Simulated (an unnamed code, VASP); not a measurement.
# SiGeO4 (amorphous 50SiO2-50GeO2 (mol %)) in two plane-wave programs, part 2 of 2

Aim: how closely do two programs agree when they are given the same cell, functional and k mesh? Of the first pair: The structure shown is the start of the unnamed-code relaxation below; VASP solves that cell, so the two are compared at the walk's first step.

VASP 6.6.1 and the unnamed code.

So far. Step 3 (VASP: single point, PBE, start cell, pair 1): The run ends at a pressure of -1.58 GPa, with forces up to 0.37 eV/Å.

## Step 6: VASP: single point, PBE, pair 2

Level of this step: PBE; plane waves and PAW (Si, Ge_d, O) (VASP).

The same cell, functional and mesh now go to VASP, with its own data sets.

INCAR reads:

```
SYSTEM = SiGeO4
PREC = Accurate
ENCUT = 520
EDIFF = 1E-06
NELM = 120
ISMEAR = 0
SIGMA = 0.01
LREAL = Auto
ALGO = Normal
GGA = PE
NBANDS = 408
LORBIT = 11
LWAVE = .FALSE.
LCHARG = .FALSE.
ISIF = 2
LASPH = .TRUE.
GGA_COMPAT = .FALSE.
EFERMI = MIDGAP
NCORE = 2
```

POSCAR reads:

```
SiGeO4
1.0
   11.4145000000      0.0000000000      0.0000000000
    0.0000000000     11.4145000000      0.0000000000
    0.0000000000      0.0000000000     11.4145000000
Si Ge O
16 16 64
Direct
    0.4996200000      0.2264800000      0.6569500000
    0.4674700000      0.1505200000      0.9124000000
    0.8251800000      0.1108700000      0.7045700000
    0.2171900000      0.9713800000      0.2205300000
    0.7125800000      0.8812100000      0.7345700000
    0.0793200000      0.8451200000      0.4316200000
    0.4466700000      0.6162100000      0.3580800000
    0.8068000000      0.3122700000      0.8974100000
    0.0947800000      0.7772400000      0.9857800000
    0.0379700000      0.3712700000      0.0011500000
    0.7230900000      0.7140700000      0.1380100000
    0.6127600000      0.4676800000      0.7610000000
    0.0774900000      0.4471000000      0.6383800000
    0.8609800000      0.3281700000      0.5322700000
    0.8532100000      0.9035700000      0.9767900000
    0.5256100000      0.5269300000      0.1038800000
    0.0815900000      0.9648300000      0.6852000000
    0.6822300000      0.5263400000      0.5008900000
    0.2112400000      0.2047000000      0.6353800000
    0.0641900000      0.2298500000      0.3742800000
    0.5575500000      0.1610800000      0.3810800000
    0.6471600000      0.2618500000      0.1181900000
    0.8103000000      0.7806800000      0.4964500000
    0.3064800000      0.2431400000      0.2659400000
    0.1656600000      0.5793500000      0.4101600000
    0.5768100000      0.8635800000      0.3474500000
    0.9973600000      0.1034900000      0.1200200000
    0.1825000000      0.6876500000      0.7618100000
    0.3208300000      0.3724000000      0.9974800000
    0.4801100000      0.7156700000      0.8167800000
[... 60 atom lines left out ...]
    0.7076200000      0.4020500000      0.8451800000
    0.4321000000      0.2400900000      0.3445500000
    0.4707800000      0.5771500000      0.2243200000
    0.9378200000      0.8192500000      0.4262700000
    0.5389800000      0.5749300000      0.8177100000
    0.6303300000      0.6224300000      0.0772600000
```

KPOINTS reads:

```
Automatic mesh
0
Gamma
1 1 1
0 0 0
```

The projector-augmented-wave data sets are Si, Ge_d and O (PBE family, release 64).

Started as:

```
$ mpirun -np 8 vasp_gam
```

Numbers of over 12 decimals in the logs are rounded to 6 here.

The program printed:

```text
[... set-up lines as in an earlier step ...]
 entering main loop
       N       E                     dE             d eps       ncg     rms          rms(c)
DAV:   1     0.202873005384E+05    0.20287E+05   -0.23501E+05  1144   0.343E+03
DAV:   2     0.389207604886E+04   -0.16395E+05   -0.15384E+05   928   0.106E+03
DAV:   3    -0.276003588227E+03   -0.41681E+04   -0.39700E+04   912   0.350E+02
DAV:   4    -0.759636871287E+03   -0.48363E+03   -0.47556E+03   976   0.141E+02
[...]
DAV:  17    -0.672429284461E+03    0.31486E-05   -0.70250E-05  1120   0.302E-02    0.715E-03
DAV:  18    -0.672429285583E+03   -0.11217E-05   -0.22380E-05   976   0.150E-02    0.774E-03
DAV:  19    -0.672429285077E+03    0.50609E-06   -0.14809E-06   616   0.793E-03
   1 F= -.67242929E+03 E0= -.67242929E+03  d E =0.000000E+00
```

OUTCAR, selected parts (step 6):

```text
  FREE ENERGIE OF THE ION-ELECTRON SYSTEM (eV)
  ---------------------------------------------------
  free  energy   TOTEN  =      -672.4292850765 eV

  energy  without entropy=     -672.4292850765  energy(sigma->0) =     -672.42928508
```

The run ends at a pressure of 2.26 GPa, with forces up to 2.4 eV/Å.

## Step 7: Side by side

Both answers:

| quantity | unnamed code | VASP | difference |
| --- | --- | --- | --- |
| gap on the k mesh (eV) | 2.775 | 2.744 | +0.032 |

Forces on 10 of the 96 atoms, those with the largest forces and the largest differences (eV/Å; atoms numbered as in POSCAR):

| atom | unnamed code x, y, z | VASP x, y, z |
| --- | --- | --- |
| Si4 | -0.877, 1.773, -0.786 | -0.876, 1.738, -0.756 |
| Si10 | -0.528, -1.131, 1.489 | -0.513, -1.119, 1.481 |
| Si14 | 1.701, 0.114, 1.781 | 1.677, 0.101, 1.782 |
| Ge22 | -1.528, 0.401, -1.180 | -1.523, 0.432, -1.177 |
| O51 | -0.874, 0.731, -1.339 | -0.751, 0.658, -1.394 |
| O56 | -0.323, -1.855, -0.073 | -0.291, -1.884, -0.155 |
| O66 | 1.129, -0.218, 1.495 | 1.101, -0.215, 1.456 |
| O69 | -0.382, 2.416, -0.166 | -0.369, 2.362, -0.158 |
| O76 | 0.554, 0.978, 0.723 | 0.570, 0.983, 0.599 |
| O85 | 0.429, 0.193, -0.350 | 0.311, 0.176, -0.341 |

The forces differ by 36 meV/Å r.m.s., which is 4.9 % of the r.m.s. force of 0.737 eV/Å (both taken over all components). A gap on the mesh is an upper bound, since the band edges may lie between its points.

## Step 8: unnamed code: relaxation, PBE

The two programs are compared at the cell with which this relaxation starts, whose forces are those of its first step. The cell compared in this pair holds 1355.94 Å³, against 1487.20 Å³ for the pair before.

The structure compared here is the start of the unnamed-code relaxation; VASP solves that cell, so the two are compared at the walk's first step.

input.yaml reads:

```yaml
crystal:
  lattice:
    - [10.86795, -0.15437, -0.09612]
    - [-0.15437, 10.96392, -0.14466]
    - [-0.09612, -0.14466, 11.38469]
  atoms:
    - { symbol: Si, position: [0.49539, 0.23534, 0.64042] }
    - { symbol: Si, position: [0.45469, 0.15463, 0.89404] }
    - { symbol: Si, position: [0.82764, 0.1186, 0.68593] }
    - { symbol: Si, position: [0.22315, 0.96265, 0.22159] }
    - { symbol: Si, position: [0.71903, 0.88687, 0.73157] }
    - { symbol: Si, position: [0.1036, 0.84214, 0.43714] }
    - { symbol: Si, position: [0.45887, 0.61061, 0.37785] }
    - { symbol: Si, position: [0.80224, 0.3102, 0.89996] }
    - { symbol: Si, position: [0.09501, 0.75652, 0.98322] }
    - { symbol: Si, position: [0.03277, 0.36127, 0.02084] }
    - { symbol: Si, position: [0.71733, 0.70862, 0.13761] }
    - { symbol: Si, position: [0.61563, 0.47459, 0.76782] }
    - { symbol: Si, position: [0.08241, 0.46097, 0.62511] }
    - { symbol: Si, position: [0.85686, 0.33676, 0.51694] }
    - { symbol: Si, position: [0.85096, 0.89213, 0.978] }
    - { symbol: Si, position: [0.53104, 0.5086, 0.13179] }
    - { symbol: Ge, position: [0.09706, 0.98456, 0.66944] }
    - { symbol: Ge, position: [0.6759, 0.5378, 0.5287] }
    - { symbol: Ge, position: [0.20524, 0.22974, 0.62904] }
    - { symbol: Ge, position: [0.05215, 0.23572, 0.37065] }
    - { symbol: Ge, position: [0.55145, 0.15679, 0.37212] }
    - { symbol: Ge, position: [0.64218, 0.23281, 0.10788] }
    - { symbol: Ge, position: [0.81591, 0.79051, 0.50022] }
    - { symbol: Ge, position: [0.30159, 0.22959, 0.26682] }
    - { symbol: Ge, position: [0.17362, 0.58464, 0.41239] }
    - { symbol: Ge, position: [0.58726, 0.86357, 0.34978] }
    - { symbol: Ge, position: [0.99734, 0.08911, 0.13192] }
    - { symbol: Ge, position: [0.17603, 0.7058, 0.75835] }
    - { symbol: Ge, position: [0.31916, 0.36117, 0.01894] }
    - { symbol: Ge, position: [0.47952, 0.72476, 0.81579] }
[... 60 atom lines left out ...]
    - { symbol: O, position: [0.69945, 0.40914, 0.866] }
    - { symbol: O, position: [0.43805, 0.26449, 0.34331] }
    - { symbol: O, position: [0.5279, 0.55477, 0.2667] }
    - { symbol: O, position: [0.95526, 0.81976, 0.43204] }
    - { symbol: O, position: [0.52414, 0.57202, 0.82944] }
    - { symbol: O, position: [0.62471, 0.60661, 0.07556] }
kpoints:
  mp_grid: { grid: [1, 1, 1] }
hamiltonian:
  xc: pbe
scf:
  occupations: { method: fixed }
output:
  forces: true
  eigenvalues: true
  stress: true
relax:
  f_tol: 0.05
  max_steps: 70
```

Started as:

```
$ dft run input.yaml --threads 4 --pin off --max-ram 8192MiB --backend cpu --events-out ev --progress --plain --runs-dir out
```

The program printed:

```text
[...]
Crystal: 96 atoms, lattice volume = 1355.942 Å³
Basis set: ecut = 420 eV, 26477 PW (Γ), exchange–correlation on 150×150×160 points (8 copies of the dense FFT grid, shifted against one another)
Bands: 432, of which v1, the nominal top of the filled ones, is band 336 counted from 1 (335 counted from 0)
Symmetry: 1 space group operations
[...]
k-points: 1
[...]
- { symbol: O, position: [0.782247, 0.776645, 0.030895] }
    - { symbol: O, position: [0.984849, 0.113096, 0.285241] }
    - { symbol: O, position: [0.170803, 0.407583, 0.984140] }
    - { symbol: O, position: [0.573095, 0.180421, 0.527330] }
    - { symbol: O, position: [0.578705, 0.370961, 0.121063] }
    - { symbol: O, position: [0.824246, 0.637684, 0.210133] }
    - { symbol: O, position: [0.932710, 0.423204, 0.606823] }
[...]
- { symbol: O, position: [0.534748, 0.552126, 0.268945] }
    - { symbol: O, position: [0.960246, 0.821075, 0.433715] }
    - { symbol: O, position: [0.521391, 0.570447, 0.832154] }
    - { symbol: O, position: [0.623096, 0.606920, 0.071898] }
```

Elapsed: 1.7 min, on 4 threads of Arm Neoverse V1, shared host; peak memory 1.9 GiB.

## Step 9: VASP: single point, PBE, start cell, pair 3

The same cell, functional and mesh now go to VASP, with its own data sets.

INCAR is that of step 6.

POSCAR reads:

```
SiGeO4
1.0
   10.8679500000     -0.1543700000     -0.0961200000
   -0.1543700000     10.9639200000     -0.1446600000
   -0.0961200000     -0.1446600000     11.3846900000
Si Ge O
16 16 64
Direct
    0.4953911234      0.2353370329      0.6404180395
    0.4546860250      0.1546273382      0.8940404009
    0.8276390213      0.1185971238      0.6859307476
    0.2231518430      0.9626486523      0.2215875978
    0.7190338633      0.8868658563      0.7315708684
    0.1035998962      0.8421375851      0.4371380903
    0.4588702855      0.6106115332      0.3778528600
    0.8022387114      0.3102020126      0.8999617037
    0.0950124798      0.7565177308      0.9832213661
    0.0327727441      0.3612734561      0.0208360469
    0.7173309293      0.7086189232      0.1376110076
    0.6156327747      0.4745938076      0.7678232225
    0.0824116666      0.4609711290      0.6251119260
    0.8568565664      0.3367639658      0.5169378638
    0.8509630289      0.8921299078      0.9780020430
    0.5310367053      0.5085992277      0.1317925400
    0.0970590425      0.9845588121      0.6694390091
    0.6758992266      0.5378021780      0.5286982691
    0.2052391675      0.2297426617      0.6290432293
    0.0521454458      0.2357156574      0.3706478479
    0.5514538024      0.1567923710      0.3721214477
    0.6421826503      0.2328127142      0.1078821895
    0.8159140237      0.7905124147      0.5002227713
    0.3015922569      0.2295944768      0.2668234431
    0.1736197011      0.5846411133      0.4123926527
    0.5872617242      0.8635739057      0.3497831033
    0.9973395743      0.0891143583      0.1319188808
    0.1760265634      0.7058038238      0.7583536534
    0.3191562226      0.3611671717      0.0189397989
    0.4795196384      0.7247622997      0.8157916941
[... 60 atom lines left out ...]
    0.6994509775      0.4091373793      0.8659978481
    0.4380521371      0.2644934655      0.3433090577
    0.5278985728      0.5547716966      0.2666998297
    0.9552559061      0.8197580156      0.4320368312
    0.5241401403      0.5720215445      0.8294410289
    0.6247089457      0.6066139193      0.0755575948
```

KPOINTS is that of step 6.

Started as:

```
$ mpirun -np 8 vasp_gam
```

The program printed:

```text
[... set-up lines as in an earlier step ...]
 entering main loop
       N       E                     dE             d eps       ncg     rms          rms(c)
DAV:   1     0.211514742036E+05    0.21151E+05   -0.22506E+05  1088   0.358E+03
DAV:   2     0.393908693992E+04   -0.17212E+05   -0.16258E+05   904   0.106E+03
DAV:   3    -0.270878595718E+03   -0.42100E+04   -0.39963E+04   896   0.357E+02
DAV:   4    -0.754402181040E+03   -0.48352E+03   -0.47400E+03   952   0.141E+02
[...]
DAV:  16    -0.678885715793E+03    0.10810E-04   -0.55816E-05  1096   0.386E-02    0.805E-03
DAV:  17    -0.678885713934E+03    0.18588E-05   -0.39201E-05  1120   0.227E-02    0.478E-03
DAV:  18    -0.678885713610E+03    0.32407E-06   -0.92603E-06   976   0.153E-02
   1 F= -.67888571E+03 E0= -.67888571E+03  d E =0.000000E+00
```

OUTCAR, selected parts (step 9):

```text
  Total       39.5878970     40.4479032     39.3999902      0.1299834      0.2741421     -0.6879916
  in kB       46.7769421     47.7931229     46.5549121      0.1535880      0.3239255     -0.8129288
  external PRESSURE =      47.0416590 kB  Pullay stress =       0.0000000 kB

  FREE ENERGIE OF THE ION-ELECTRON SYSTEM (eV)
  ---------------------------------------------------
  free  energy   TOTEN  =      -678.8857136097 eV

  energy  without entropy=     -678.8857136097  energy(sigma->0) =     -678.88571361

[... 3 further parts left out ...]
[key lines of the parts left out:]
E-fermi :   2.3279
```

The run ends at a pressure of 4.70 GPa, with forces up to 0.60 eV/Å.

## Step 10: Comparison

Forces on 10 of the 96 atoms, those with the largest forces and the largest differences (eV/Å; atoms numbered as in POSCAR):

| atom | unnamed code x, y, z | VASP x, y, z |
| --- | --- | --- |
| O38 | 0.020, -0.112, 0.038 | 0.068, -0.226, 0.018 |
| O51 | -0.100, 0.232, -0.391 | -0.021, 0.192, -0.431 |
| O54 | 0.253, -0.015, 0.385 | 0.268, -0.086, 0.380 |
| O56 | -0.073, -0.560, 0.041 | -0.050, -0.603, -0.014 |
| O75 | 0.082, -0.012, 0.480 | 0.114, -0.075, 0.475 |
| O76 | 0.361, 0.312, 0.117 | 0.379, 0.332, 0.039 |
| O82 | -0.399, 0.099, -0.267 | -0.416, 0.105, -0.282 |
| O85 | -0.054, 0.112, -0.283 | -0.159, 0.101, -0.262 |
| O88 | 0.034, 0.093, -0.176 | 0.141, 0.135, -0.142 |
| O89 | 0.158, 0.260, -0.385 | 0.163, 0.267, -0.397 |

The forces differ by 35 meV/Å r.m.s., which is 21.0 % of the r.m.s. force of 0.167 eV/Å (both taken over all components).

## Step 11: Outcome

```json
{"r.m.s. force difference (single point, PBE, start cell, pair 1)": "27 meV/Å", "r.m.s. force difference (single point, PBE, pair 2)": "4.9 % of the r.m.s. force", "r.m.s. force difference (single point, PBE, start cell, pair 3)": "35 meV/Å"}
```

What this shows: The r.m.s. force difference is 35 meV/Å (single point, PBE, start cell, pair 3), beyond the 12 meV/Å picked in this series as the mark of a large difference. What causes the difference of the single point, PBE, start cell, pair 1 pair stays open here. What causes the difference of the single point, PBE, pair 2 pair stays open here. What causes the difference of the single point, PBE, start cell, pair 3 pair stays open here. 4 further pairs of this series are not shown here. Such differences can come from data sets, numerical settings and the points named under the comparisons, not from the functional's error against experiment.

[Lines on the potential files, build, host, timing and source positions are cut from VASP's logs without a mark.]

[Logs are printed without paths, hosts, clocks, repeated set-up lines and the standing remarks that a program may print on its own settings, such as how far it seeks lower states.]

[Hosts, paths, dates, database ids (printed as entryN), source tags and the programs' standing remarks are cut or masked in the printed files.]

[VASP runs that did not converge can be left out without a line of their own.]
